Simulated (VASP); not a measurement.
OSZICAR of a VASP run on MoS2 (2H layered):

File OSZICAR:
```
...
RMM:   8    -0.167593101631E+01    0.28289E-02    0.47065E-04  2840   0.514E-02    0.157E-02
RMM:   9    -0.167620613067E+01   -0.27511E-03   -0.87310E-05  3062   0.202E-02    0.822E-03
RMM:  10    -0.167615978335E+01    0.46347E-04    0.13250E-04  3192   0.849E-03    0.365E-03
RMM:  11    -0.167618702243E+01   -0.27239E-04    0.12093E-04  3151   0.289E-03    0.225E-03
RMM:  12    -0.167619756564E+01   -0.10543E-04    0.69249E-05  3152   0.217E-03    0.293E-04
RMM:  13    -0.167620285612E+01   -0.52905E-05   -0.12483E-05  3200   0.929E-04    0.211E-04
RMM:  14    -0.167620218723E+01    0.66889E-06    0.51489E-06  3170   0.655E-04    0.124E-04
RMM:  15    -0.167620119320E+01    0.99403E-06    0.27202E-06  2960   0.606E-04    0.662E-05
RMM:  16    -0.167619987162E+01    0.13216E-05    0.25077E-05  2398   0.573E-04    0.173E-05
RMM:  17    -0.167620013769E+01   -0.26607E-06    0.16515E-05  2136   0.566E-04    0.262E-05
RMM:  18    -0.167620183830E+01   -0.17006E-05   -0.14833E-06  2128   0.566E-04    0.115E-05
RMM:  19    -0.167620230869E+01   -0.47039E-06   -0.13201E-05  2116   0.566E-04    0.117E-05
RMM:  20    -0.167620231989E+01   -0.11200E-07   -0.55540E-06  2100   0.565E-04    0.140E-05
RMM:  21    -0.167620123783E+01    0.10821E-05   -0.12008E-06  2080   0.565E-04    0.120E-05
 Linear response DOF=           4
 Linear response progress:
  Degree of freedom:   1/  4
       N       E                     dE             d eps       ncg     rms          rms(c)
RMM:   1    -0.771426983657E+00   -0.77143E+00    0.36440E+00  6988   0.175E+01
RMM:   2    -0.565462166051E+00    0.20596E+00   -0.29058E-01  9633   0.305E+00    0.242E-01
RMM:   3    -0.564955666522E+00    0.50650E-03   -0.10783E-02 12452   0.500E-01    0.143E-01
RMM:   4    -0.563733012570E+00    0.12227E-02   -0.19219E-03 14366   0.167E-01    0.446E-02
RMM:   5    -0.563567089711E+00    0.16592E-03   -0.86613E-04 14987   0.553E-02    0.854E-03
RMM:   6    -0.563648490870E+00   -0.81401E-04   -0.42233E-04 13291   0.234E-02    0.183E-03
RMM:   7    -0.563676892608E+00   -0.28402E-04   -0.21543E-04 14290   0.103E-02    0.108E-03
RMM:   8    -0.563683936289E+00   -0.70437E-05   -0.92275E-05 14790   0.514E-03    0.545E-04
RMM:   9    -0.563687702035E+00   -0.37657E-05   -0.54434E-05 14824   0.292E-03    0.225E-04
RMM:  10    -0.563689310683E+00   -0.16086E-05   -0.27003E-05 14827   0.187E-03    0.119E-04
RMM:  11    -0.563690651231E+00   -0.13405E-05   -0.17449E-05 15360   0.121E-03    0.597E-05
RMM:  12    -0.563691706001E+00   -0.10548E-05   -0.83221E-06 15458   0.856E-04    0.394E-05
RMM:  13    -0.563691368923E+00    0.33708E-06   -0.64583E-06 15312   0.610E-04    0.524E-05
RMM:  14    -0.563691705112E+00   -0.33619E-06   -0.43646E-06 16420   0.475E-04    0.475E-05
RMM:  15    -0.563691487283E+00    0.21783E-06   -0.23513E-06 16276   0.392E-04    0.823E-05
RMM:  16    -0.563692011635E+00   -0.52435E-06   -0.13526E-06 15848   0.358E-04    0.489E-05
RMM:  17    -0.563692275103E+00   -0.26347E-06   -0.13171E-06 17001   0.310E-04    0.365E-05
RMM:  18    -0.563692315230E+00   -0.40127E-07   -0.46676E-07 17433   0.281E-04    0.355E-05
RMM:  19    -0.563692345165E+00   -0.29936E-07   -0.72197E-08 17515   0.266E-04    0.370E-05
RMM:  20    -0.563692342315E+00    0.28506E-08   -0.58458E-08 17115   0.257E-04    0.440E-05
 Linear response progress:
  Degree of freedom:   2/  4
       N       E                     dE             d eps       ncg     rms          rms(c)
RMM:   1    -0.941344544523E+00   -0.94134E+00    0.41435E+00  2564   0.177E+01
RMM:   2    -0.739705172080E+00    0.20164E+00   -0.31672E-01  3366   0.292E+00    0.289E-01
RMM:   3    -0.738733335523E+00    0.97184E-03   -0.11743E-02  3983   0.512E-01    0.169E-01
RMM:   4    -0.737448521629E+00    0.12848E-02   -0.18301E-03  4204   0.164E-01    0.705E-02
RMM:   5    -0.737041640364E+00    0.40688E-03   -0.13290E-04  4835   0.570E-02    0.321E-02
RMM:   6    -0.737068647684E+00   -0.27007E-04   -0.14314E-04  4541   0.296E-02    0.583E-03
RMM:   7    -0.737114171024E+00   -0.45523E-04   -0.52624E-05  4238   0.109E-02    0.346E-03
RMM:   8    -0.737125345198E+00   -0.11174E-04   -0.14674E-05  4646   0.441E-03    0.249E-03
RMM:   9    -0.737136633052E+00   -0.11288E-04   -0.37470E-06  4700   0.303E-03    0.389E-04
RMM:  10    -0.737135892859E+00    0.74019E-06   -0.30175E-06  5099   0.128E-03    0.184E-04
RMM:  11    -0.737134977477E+00    0.91538E-06   -0.13664E-06  4679   0.704E-04    0.669E-05
RMM:  12    -0.737134823910E+00    0.15357E-06   -0.10212E-06  4965   0.488E-04    0.372E-05
RMM:  13    -0.737134899756E+00   -0.75846E-07   -0.86007E-07  5196   0.374E-04    0.327E-05
RMM:  14    -0.737134883530E+00    0.16226E-07    0.10057E-07  4917   0.299E-04    0.221E-05
RMM:  15    -0.737135045403E+00   -0.16187E-06   -0.58302E-07  5066   0.257E-04    0.165E-05
RMM:  16    -0.737135267260E+00   -0.22186E-06   -0.42470E-07  5119   0.238E-04    0.411E-06
RMM:  17    -0.737135273822E+00   -0.65620E-08    0.91047E-09  5444   0.217E-04    0.502E-06
 Linear response progress:
  Degree of freedom:   3/  4
       N       E                     dE             d eps       ncg     rms          rms(c)
RMM:   1    -0.105298698616E+00   -0.10530E+00   -0.12787E-01 22118   0.153E+00
RMM:   2    -0.907766761517E-01    0.14522E-01   -0.13869E-02 14755   0.482E-01    0.147E-01
RMM:   3    -0.911794282548E-01   -0.40275E-03   -0.10095E-03 16478   0.107E-01    0.860E-02
RMM:   4    -0.915247494595E-01   -0.34532E-03   -0.15280E-04 16749   0.537E-02    0.103E-02
RMM:   5    -0.914921073115E-01    0.32642E-04    0.19959E-06 17735   0.135E-02    0.614E-03
RMM:   6    -0.914564830649E-01    0.35624E-04   -0.34779E-06 17376   0.597E-03    0.142E-03
RMM:   7    -0.914698650652E-01   -0.13382E-04   -0.70163E-06 17739   0.210E-03    0.617E-04
RMM:   8    -0.914735305390E-01   -0.36655E-05    0.19797E-06 18933   0.793E-04    0.378E-04
RMM:   9    -0.914754926173E-01   -0.19621E-05    0.18952E-06 19381   0.389E-04    0.116E-04
RMM:  10    -0.914752677309E-01    0.22489E-06    0.18925E-06 20334   0.218E-04    0.435E-05
RMM:  11    -0.914754116113E-01   -0.14388E-06    0.58901E-07 22012   0.171E-04    0.116E-05
RMM:  12    -0.914754245037E-01   -0.12892E-07    0.10410E-06 22835   0.147E-04    0.566E-06
RMM:  13    -0.914754663133E-01   -0.41810E-07    0.48810E-07 22825   0.142E-04    0.531E-06
RMM:  14    -0.914754398614E-01    0.26452E-07    0.89511E-07 23103   0.141E-04    0.185E-06
RMM:  15    -0.914754571905E-01   -0.17329E-07    0.49108E-07 22721   0.140E-04    0.239E-06
RMM:  16    -0.914754405010E-01    0.16689E-07    0.82185E-07 22493   0.140E-04    0.144E-06
RMM:  17    -0.914754563830E-01   -0.15882E-07    0.52046E-07 22455   0.140E-04    0.171E-06
RMM:  18    -0.914754433437E-01    0.13039E-07    0.79698E-07 22527   0.140E-04    0.128E-06
RMM:  19    -0.914754569725E-01   -0.13629E-07    0.51478E-07 22602   0.140E-04    0.137E-06
RMM:  20    -0.914754444140E-01    0.12558E-07    0.76307E-07 22676   0.140E-04    0.124E-06
RMM:  21    -0.914754568641E-01   -0.12450E-07    0.50987E-07 22696   0.140E-04    0.125E-06
 Linear response progress:
  Degree of freedom:   4/  4
       N       E                     dE             d eps       ncg     rms          rms(c)
RMM:   1    -0.171728676815E+00   -0.17173E+00   -0.16025E-01  5529   0.166E+00
RMM:   2    -0.148773726349E+00    0.22955E-01   -0.15412E-02  3442   0.525E-01    0.386E-01
RMM:   3    -0.148875576816E+00   -0.10185E-03   -0.19112E-03  3703   0.150E-01    0.257E-01
RMM:   4    -0.149047625943E+00   -0.17205E-03   -0.19912E-04  3732   0.673E-02    0.422E-02
RMM:   5    -0.149087375080E+00   -0.39749E-04   -0.33368E-05  3690   0.338E-02    0.134E-02
RMM:   6    -0.149085811203E+00    0.15639E-05    0.12791E-05  4011   0.135E-02    0.547E-03
RMM:   7    -0.149083827783E+00    0.19834E-05    0.47666E-07  3925   0.472E-03    0.248E-03
RMM:   8    -0.149086039416E+00   -0.22116E-05    0.54544E-06  4304   0.232E-03    0.868E-04
RMM:   9    -0.149087808776E+00   -0.17694E-05    0.46714E-07  4127   0.909E-04    0.446E-04
RMM:  10    -0.149090101086E+00   -0.22923E-05    0.14049E-06  4243   0.511E-04    0.101E-04
RMM:  11    -0.149089964663E+00    0.13642E-06    0.15035E-06  4536   0.281E-04    0.762E-05
RMM:  12    -0.149089829011E+00    0.13565E-06    0.82385E-07  4566   0.218E-04    0.384E-05
RMM:  13    -0.149089748096E+00    0.80915E-07    0.93031E-07  4743   0.200E-04    0.124E-05
RMM:  14    -0.149089830643E+00   -0.82547E-07    0.25971E-07  4832   0.190E-04    0.127E-05
RMM:  15    -0.149089804987E+00    0.25656E-07    0.11736E-06  4817   0.186E-04    0.226E-06
RMM:  16    -0.149089865131E+00   -0.60145E-07    0.23692E-07  4894   0.186E-04    0.371E-06
RMM:  17    -0.149089875136E+00   -0.10004E-07    0.45462E-07  4680   0.185E-04    0.111E-06
RMM:  18    -0.149089874917E+00    0.21803E-09    0.18072E-07  4544   0.185E-04    0.265E-06
RMM:  19    -0.149089873835E+00    0.10822E-08    0.30556E-07  4462   0.185E-04    0.147E-06
RMM:  20    -0.149089876451E+00   -0.26156E-08    0.14432E-07  4511   0.185E-04    0.269E-06
RMM:  21    -0.149089887717E+00   -0.11266E-07    0.30816E-07  4515   0.185E-04    0.194E-06
RMM:  22    -0.149089873858E+00    0.13859E-07    0.28856E-07  4533   0.185E-04    0.297E-06
RMM:  23    -0.149089892641E+00   -0.18783E-07    0.40550E-07  4584   0.185E-04    0.198E-06
RMM:  24    -0.149089884818E+00    0.78226E-08   -0.95276E-08  4553   0.185E-04    0.297E-06
 Linear response finished
```

Question: Which electronic solver shows in the log?

Answer: The lines are labelled RMM, for residual minimisation. They belong to the linear-response cycles, so they don't mean that ALGO was Fast or VeryFast: the INCAR had ALGO = Normal.

Question: Did the linear-response cycles finish, and is the last E the crystal's total energy?

Answer: They finished, and those shown in full stopped well before the limit of NELM = 100 steps. The last E is a response energy for one displacement, not the total energy. The run had EDIFF = 1E-8 (PBEsol GGA, plane waves, VASP's PBE PAW potentials (set 64)).  Without a dispersion term in the relaxation, distances and binding between the weakly bound layers, chains or molecules are unreliable, and so is what depends on them.

The compound is MoS2 in the 2H layered structure. It was relaxed first.
